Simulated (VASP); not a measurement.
The cell holds one Os (hcp) (0 0 0 1) slab, with vacuum along c, ions free to move until forces fall under 0.03 eV/Å, no reconstruction beyond this cell, dipole correction on.

```xyz
6
Lattice="2.7554 0.0000 0.0000 -1.3777 2.3863 0.0000 0.0000 0.0000 28.0998" Properties=species:S:1:pos:R:3 pbc="T T T"
Os     1.3777     0.7954    10.7770
Os     0.0000     1.5908     8.6865
Os     1.3777     0.7954    15.1534
Os     0.0000     1.5908    12.9464
Os     1.3777     0.7954    19.4133
Os     0.0000     1.5908    17.3228
```

Calculation: PBE GGA, VASP's PBE PAW potentials (set 64) (plane waves; VASP). Settings: 400 eV cut-off, 11×11×1 Γ-centred mesh, first-order Methfessel-Paxton smearing of 0.10 eV, potentials Os.

Slab and bulk use different k-meshes, so the surface energy is good to a few per cent at best. Unless said otherwise, spin-orbit coupling is left out, though it shifts the bands of the heavy elements here.

Predict its surface energy, work function, band gap (on the k-mesh).

* **surface energy**: 2.98 J/m²
* **work function**: 5.08 eV
* **band gap (on the k-mesh)**: none (metal, semimetal or under 0.01 eV)

The cell is a thin slab with vacuum, built from Os (hcp): (001) face.
